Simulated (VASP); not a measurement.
Calculation: PBEsol GGA, VASP's PBE PAW potentials (set 64) (plane waves; VASP 6.6.1).

VASP input:

POSCAR:
```
ZnS
1
    3.9018162893     0.0000000000     0.0000000000
    0.0000000000     3.9018162893     0.0000000000
    0.0000000000     0.0000000000     5.2204036670
Zn S
2 2
Direct
  1.0000000000   0.0000000000   0.0000000000
  0.5000000000   0.5000000000   0.5000000000
  0.5000000000   1.0000000000   0.2500000000
  0.0000000000   0.5000000000   0.7500000000
```

**KPOINTS**
```
K-points
0
G
 6 6 4
0 0 0
```

### INCAR
```
ALGO=Normal
EDIFF=1E-6
EDIFFG=-0.01
ENCUT=500
GGA=PS
IBRION=2
ISIF=3
ISMEAR=0
LASPH=.True.
LATTICE_CONSTRAINTS=.FALSE. .FALSE. .TRUE.
LCHARG=.False.
LMAXMIX=4
LREAL=.False.
LWAVE=.False.
NELM=100
NSW=30
PREC=Accurate
SIGMA=0.05
SYSTEM=ZnS
```

POTCAR, in this order: Zn S (PBE.64 set). Program: vasp_std.

The run wrote:

**OSZICAR**
```
       N       E                     dE             d eps       ncg     rms          rms(c)
DAV:   1     0.226999792957E+03    0.22700E+03   -0.17383E+04  1320   0.192E+03
DAV:   2     0.511588303094E+01   -0.22188E+03   -0.21658E+03  1398   0.366E+02
DAV:   3    -0.154776301047E+02   -0.20594E+02   -0.20472E+02  1578   0.114E+02
DAV:   4    -0.159408071310E+02   -0.46318E+00   -0.46278E+00  1530   0.179E+01
DAV:   5    -0.159494194436E+02   -0.86123E-02   -0.86116E-02  1594   0.239E+00    0.959E+00
DAV:   6    -0.151284869507E+02    0.82093E+00   -0.21978E+00  1904   0.464E+01    0.735E+00
DAV:   7    -0.151539647649E+02   -0.25478E-01   -0.17005E+00  1356   0.790E+00    0.331E+00
DAV:   8    -0.151381022531E+02    0.15863E-01   -0.80041E-02  1808   0.388E+00    0.111E+00
DAV:   9    -0.151376059703E+02    0.49628E-03   -0.16294E-02  1782   0.227E+00    0.233E-01
DAV:  10    -0.151377359328E+02   -0.12996E-03   -0.10801E-03  1514   0.344E-01    0.149E-01
DAV:  11    -0.151378472790E+02   -0.11135E-03   -0.18609E-04  1434   0.140E-01    0.826E-02
DAV:  12    -0.151378425667E+02    0.47123E-05   -0.29089E-05  1596   0.111E-01    0.836E-03
DAV:  13    -0.151378435805E+02   -0.10138E-05   -0.22836E-06  1158   0.209E-02    0.369E-03
DAV:  14    -0.151378436249E+02   -0.44360E-07   -0.52950E-07   822   0.103E-02
   1 F= -.15137844E+02 E0= -.15137844E+02  d E =-.151378E+02
       N       E                     dE             d eps       ncg     rms          rms(c)
DAV:   1    -0.151540352481E+02   -0.16192E-01   -0.27730E-01  1506   0.809E+00    0.935E-01
DAV:   2    -0.151422888291E+02    0.11746E-01   -0.59515E-02  1494   0.559E+00    0.396E-01
DAV:   3    -0.151403835807E+02    0.19052E-02   -0.30245E-03  1534   0.581E-01    0.193E-01
DAV:   4    -0.151398054073E+02    0.57817E-03   -0.46140E-04  1552   0.251E-01    0.747E-02
DAV:   5    -0.151397758073E+02    0.29600E-04   -0.17121E-04  1802   0.206E-01    0.113E-02
DAV:   6    -0.151397805224E+02   -0.47151E-05   -0.67510E-05  1482   0.109E-01    0.993E-03
DAV:   7    -0.151397801725E+02    0.34993E-06   -0.13958E-05  1724   0.525E-02    0.933E-03
DAV:   8    -0.151397795768E+02    0.59567E-06   -0.34826E-06  1194   0.344E-02
   2 F= -.15139780E+02 E0= -.15139780E+02  d E =-.193595E-02
       N       E                     dE             d eps       ncg     rms          rms(c)
DAV:   1    -0.151469882900E+02   -0.72081E-02   -0.13020E-01  1506   0.557E+00    0.640E-01
DAV:   2    -0.151414830120E+02    0.55053E-02   -0.27841E-02  1506   0.381E+00    0.272E-01
DAV:   3    -0.151405881814E+02    0.89483E-03   -0.14094E-03  1526   0.393E-01    0.132E-01
DAV:   4    -0.151403175156E+02    0.27067E-03   -0.21403E-04  1560   0.172E-01    0.505E-02
DAV:   5    -0.151403046885E+02    0.12827E-04   -0.80498E-05  1804   0.138E-01    0.769E-03
DAV:   6    -0.151403068770E+02   -0.21885E-05   -0.30885E-05  1404   0.732E-02    0.684E-03
DAV:   7    -0.151403065276E+02    0.34939E-06   -0.61099E-06  1316   0.364E-02
   3 F= -.15140307E+02 E0= -.15140307E+02  d E =-.246290E-02
```

**OUTCAR**
```
------------------------ aborting loop because EDIFF is reached ----------------------------------------
  FORCE on cell =-STRESS in cart. coord.  units (eV):
  Direction    XX          YY          ZZ          XY          YZ          ZX
  --------------------------------------------------------------------------------------
  Total       -1.1885677     -1.1885677      0.0134177      0.0000000      0.0000000     -0.0000000
  in kB      -24.1883580    -24.1883580      0.2730607      0.0000000      0.0000000     -0.0000000
  external PRESSURE =     -16.0345518 kB  Pullay stress =       0.0000000 kB
  volume of cell :       78.73
      direct lattice vectors                 reciprocal lattice vectors
     3.901816289  0.000000000  0.000000000     0.256290898  0.000000000  0.000000000
     0.000000000  3.901816289  0.000000000     0.000000000  0.256290898  0.000000000
     0.000000000  0.000000000  5.171237505     0.000000000  0.000000000  0.193377310
  FREE ENERGIE OF THE ION-ELECTRON SYSTEM (eV)
  ---------------------------------------------------
  free  energy   TOTEN  =       -15.1403065276 eV

  energy  without entropy=      -15.1403065276  energy(sigma->0) =      -15.14030653

 reached required accuracy - stopping structural energy minimisation
```
(Selected blocks of OUTCAR.)

**CONTCAR**
```
ZnS
   1.00000000000000
     3.9018162893000001    0.0000000000000000    0.0000000000000000
     0.0000000000000000    3.9018162893000001    0.0000000000000000
     0.0000000000000000    0.0000000000000000    5.1712375045264141
  Zn              S
     2     2
Direct
     0.0000000000000000    0.0000000000000000    0.0000000000000000
     0.5000000000000000    0.5000000000000000    0.5000000000000000
     0.5000000000000000    0.0000000000000000    0.2500000000000000
     0.0000000000000000    0.5000000000000000    0.7500000000000000
```

The compound is ZnS in the zinc blende structure. This cell is a film held at an in-plane strain of +3 % and +3 %. Symmetry was kept, so distortions that lower it aren't found.
